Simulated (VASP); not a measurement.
All values below come from PBE GGA with D4 dispersion, VASP's PBE PAW potentials (set 64) (plane waves; VASP).

The input files of a VASP run:

### POSCAR
```
Sb
1.0
  3.9573420000  -2.1550000000   0.0000000000
  3.9573420000   2.1550000000   0.0000000000
  2.7838200000   0.0000000000   3.5432930000
Sb
2
Cart
  2.4981006840   0.0000000000   0.8273589155
  8.2004033160  -0.0000000000   2.7159340845
```

### INCAR
```
SYSTEM  =  Sb
PREC  =  Accurate; ENCUT  =  520; LREAL  =  .FALSE.
LASPH  =  .TRUE.
EDIFF  =  1E-6; NELM  =  100; ALGO  =  Normal
LMAXMIX  =  4
ISMEAR  =  1; SIGMA  =  0.1
GGA  =  PE; IVDW  =  13
IBRION  =  2; NSW  =  60; ISIF  =  3
EDIFFG  =  -0.01
LWAVE  =  .FALSE.; LCHARG  =  .FALSE.
```

KPOINTS:
```
Automatic mesh
0
G
  9 9 9
```

POTCAR, in this order: Sb (PBE.64 set). Program: vasp_std.

The run wrote:

OSZICAR:
```
       N       E                     dE             d eps       ncg     rms          rms(c)
DAV:   1     0.390802880520E+02    0.39080E+02   -0.36324E+03  1530   0.867E+02
DAV:   2    -0.668638245337E+01   -0.45767E+02   -0.44703E+02  2151   0.125E+02
DAV:   3    -0.824349671997E+01   -0.15571E+01   -0.15529E+01  1841   0.287E+01
DAV:   4    -0.825790936054E+01   -0.14413E-01   -0.14115E-01  1885   0.306E+00
DAV:   5    -0.825801522162E+01   -0.10586E-03   -0.10586E-03  1834   0.272E-01    0.302E+00
DAV:   6    -0.825648832851E+01    0.15269E-02   -0.26537E-03  1746   0.440E-01    0.183E+00
DAV:   7    -0.825585838164E+01    0.62995E-03   -0.64752E-03  1630   0.685E-01    0.786E-02
DAV:   8    -0.825596806995E+01   -0.10969E-03   -0.20272E-04  1657   0.109E-01    0.237E-02
DAV:   9    -0.825599883301E+01   -0.30763E-04   -0.47787E-05  1630   0.530E-02    0.668E-03
DAV:  10    -0.825599928456E+01   -0.45155E-06   -0.48018E-06  1814   0.145E-02
   1 F= -.92761788E+01 E0= -.92761108E+01  d E =-.927618E+01
       N       E                     dE             d eps       ncg     rms          rms(c)
DAV:   1    -0.826375056927E+01   -0.77517E-02   -0.10107E-01  1667   0.198E+00    0.993E-02
DAV:   2    -0.826395569442E+01   -0.20513E-03   -0.30451E-03  1619   0.443E-01    0.628E-02
DAV:   3    -0.826388890978E+01    0.66785E-04   -0.12262E-04  1681   0.744E-02    0.863E-03
DAV:   4    -0.826388666754E+01    0.22422E-05   -0.34783E-06  1722   0.149E-02    0.717E-03
DAV:   5    -0.826388669308E+01   -0.25539E-07   -0.28314E-07   800   0.473E-03
   2 F= -.92795843E+01 E0= -.92795319E+01  d E =-.340554E-02
       N       E                     dE             d eps       ncg     rms          rms(c)
DAV:   1    -0.826617581333E+01   -0.22891E-02   -0.19678E-02  1679   0.872E-01    0.438E-02
DAV:   2    -0.826621368714E+01   -0.37874E-04   -0.58806E-04  1617   0.194E-01    0.276E-02
DAV:   3    -0.826619853665E+01    0.15150E-04   -0.24025E-05  1677   0.329E-02    0.381E-03
DAV:   4    -0.826619777852E+01    0.75813E-06   -0.60098E-07   982   0.659E-03
   3 F= -.92799258E+01 E0= -.92798820E+01  d E =-.374703E-02
       N       E                     dE             d eps       ncg     rms          rms(c)
DAV:   1    -0.826108005253E+01    0.51185E-02   -0.94145E-02  1547   0.174E+00    0.137E-01
DAV:   2    -0.826045245434E+01    0.62760E-03   -0.24233E-03  1590   0.374E-01    0.948E-02
DAV:   3    -0.826000277035E+01    0.44968E-03   -0.11163E-03  1587   0.182E-01    0.249E-02
DAV:   4    -0.826000188244E+01    0.88791E-06   -0.15835E-05  1734   0.353E-02    0.209E-02
DAV:   5    -0.826000073774E+01    0.11447E-05   -0.30020E-06  1559   0.120E-02    0.352E-03
DAV:   6    -0.826000058601E+01    0.15173E-06   -0.38881E-07   771   0.457E-03
   4 F= -.92823454E+01 E0= -.92822868E+01  d E =-.241962E-02
       N       E                     dE             d eps       ncg     rms          rms(c)
DAV:   1    -0.825360455641E+01    0.63962E-02   -0.91094E-02  1557   0.172E+00    0.136E-01
DAV:   2    -0.825299778002E+01    0.60678E-03   -0.23433E-03  1607   0.369E-01    0.940E-02
DAV:   3    -0.825256230892E+01    0.43547E-03   -0.10759E-03  1592   0.179E-01    0.250E-02
DAV:   4    -0.825256140344E+01    0.90548E-06   -0.15220E-05  1717   0.347E-02    0.207E-02
DAV:   5    -0.825256027260E+01    0.11308E-05   -0.29204E-06  1494   0.119E-02    0.336E-03
DAV:   6    -0.825256012607E+01    0.14652E-06   -0.38024E-07   770   0.456E-03
   5 F= -.92834563E+01 E0= -.92833657E+01  d E =-.353051E-02
       N       E                     dE             d eps       ncg     rms          rms(c)
DAV:   1    -0.824959724850E+01    0.29630E-02   -0.12504E-02  1567   0.636E-01    0.507E-02
DAV:   2    -0.824951411495E+01    0.83134E-04   -0.32395E-04  1608   0.137E-01    0.352E-02
DAV:   3    -0.824945561837E+01    0.58497E-04   -0.14838E-04  1622   0.665E-02    0.950E-03
DAV:   4    -0.824945555029E+01    0.68080E-07   -0.20240E-06  1597   0.127E-02
   6 F= -.92835597E+01 E0= -.92834488E+01  d E =-.363392E-02
       N       E                     dE             d eps       ncg     rms          rms(c)
DAV:   1    -0.824982813150E+01   -0.37251E-03   -0.17345E-03  1596   0.243E-01    0.163E-02
DAV:   2    -0.824982767534E+01    0.45616E-06   -0.48240E-05  1561   0.549E-02    0.101E-02
DAV:   3    -0.824982536708E+01    0.23083E-05   -0.85568E-06  1921   0.184E-02    0.166E-03
DAV:   4    -0.824982536941E+01   -0.23298E-08   -0.65917E-07   796   0.644E-03
   7 F= -.92836225E+01 E0= -.92835059E+01  d E =-.627760E-04
       N       E                     dE             d eps       ncg     rms          rms(c)
DAV:   1    -0.825030863529E+01   -0.48327E-03   -0.37655E-03  1596   0.358E-01    0.235E-02
DAV:   2    -0.825030792814E+01    0.70715E-06   -0.10282E-04  1562   0.803E-02    0.145E-02
DAV:   3    -0.825030360623E+01    0.43219E-05   -0.18078E-05  1937   0.267E-02    0.244E-03
DAV:   4    -0.825030365293E+01   -0.46701E-07   -0.14411E-06   987   0.946E-03
   8 F= -.92836577E+01 E0= -.92835343E+01  d E =-.980111E-04
```

OUTCAR:
```
------------------------ aborting loop because EDIFF is reached ----------------------------------------
  Edisp (eV):   -1.03335
  FORCE on cell =-STRESS in cart. coord.  units (eV):
  Direction    XX          YY          ZZ          XY          YZ          ZX
  --------------------------------------------------------------------------------------
  Total      -0.01960    -0.01270    -0.01346     0.00000     0.00000    -0.00228
  in kB      -0.52641    -0.34112    -0.36144     0.00000     0.00000    -0.06137
  external pressure =       -0.41 kB  Pullay stress =        0.00 kB
  volume of cell :       59.64
      direct lattice vectors                 reciprocal lattice vectors
     3.889508021 -2.161882124 -0.026651939     0.127877316 -0.231279955 -0.098310092
     3.889508021  2.161882124 -0.026651939     0.127877316  0.231279955 -0.098310092
     2.712238313 -0.000000000  3.527956789     0.001932098  0.000000000  0.281964817
 POSITION                                       TOTAL-FORCE (eV/Angst)
 -----------------------------------------------------------------------------------
      2.47919     -0.00000      0.82110        -0.009488      0.000000     -0.003142
      8.01206     -0.00000      2.65356         0.009488     -0.000000      0.003142
 -----------------------------------------------------------------------------------
    total drift:                               -0.000000     -0.000000     -0.000000
  FREE ENERGIE OF THE ION-ELECTRON SYSTEM (eV)
  ---------------------------------------------------
  free  energy   TOTEN  =        -9.2836577115 eV

  energy  without entropy=       -9.2832874842  energy(sigma->0) =       -9.28353430

 reached required accuracy - stopping structural energy minimisation
```
(Selected blocks of OUTCAR.)

### CONTCAR
```
Sb
   1.00000000000000
     3.8895080209623449   -2.1618821236431192   -0.0266519385813506
     3.8895080209623449    2.1618821236431192   -0.0266519385813506
     2.7122383133875925   -0.0000000000000000    3.5279567890088233
  Sb
     2
Direct
     0.2363101926669302    0.2363101926669302    0.2363101926696535
     0.7636898073330697    0.7636898073330697    0.7636898073303463
```

### OUTCAR
```
 val. band max:        7.3575766099   @ k =   0.3333   0.2222   0.2222

 cond. band min:       7.4055641235   @ k =   0.4444  -0.0000   0.0000


 Fermi energy:         7.3928302296

 k-point     1 :       0.0000    0.0000    0.0000
  band No.  band energies     occupation
      1      -5.3279      2.00000
      2       2.7032      2.00000
      3       5.4231      2.00000
      4       5.5847      2.00000
      5       5.5847      2.00000
      6       9.7604      0.00000
      7      10.2306      0.00000
      8      10.2306      0.00000
      9      12.3459      0.00000

 k-point     2 :       0.1111   -0.0000   -0.0000
  band No.  band energies     occupation
      1      -5.1911      2.00000
      2       2.0680      2.00000
      3       5.4557      2.00000
      4       5.5716      2.00000
      5       5.8882      2.00000
      6       9.5722      0.00000
      7       9.8354      0.00000
      8       9.8518      0.00000
      9      11.9718      0.00000

 k-point     3 :       0.2222   -0.0000    0.0000
  band No.  band energies     occupation
      1      -4.7834      2.00000
      2       0.7706      2.00000
      3       5.5047      2.00000
      4       5.5598      2.00000
      5       6.3469      2.00000
      6       8.8943     -0.00000
      7       8.9973     -0.00000
      8       9.0442     -0.00000
      9      12.1748      0.00000

 k-point     4 :       0.3333    0.0000   -0.0000
  band No.  band energies     occupation
      1      -4.1153      2.00000
      2      -0.6401      2.00000
      3       5.5906      2.00000
      4       5.6298      2.00000
      5       6.6679      2.00000
      6       8.0512     -0.00000
      7       8.2136     -0.00000
      8       8.2544     -0.00000
      9      13.1853      0.00000

 k-point     5 :       0.4444   -0.0000    0.0000
  band No.  band energies     occupation
      1      -3.2319      2.00000
      2      -1.9283      2.00000
      3       5.6475      2.00000
...
```

Unless said otherwise, spin-orbit coupling is left out, though it shifts the bands of the heavy elements here.

The compound is Sb in the a7 structure. This run relaxes it. The band edges in OUTCAR are taken only from the points of the 9×9×9 mesh, so the small gap between them is an artefact: antimony is a semimetal, whose valence and conduction bands overlap in energy. Symmetry was kept, so distortions that lower it aren't found.
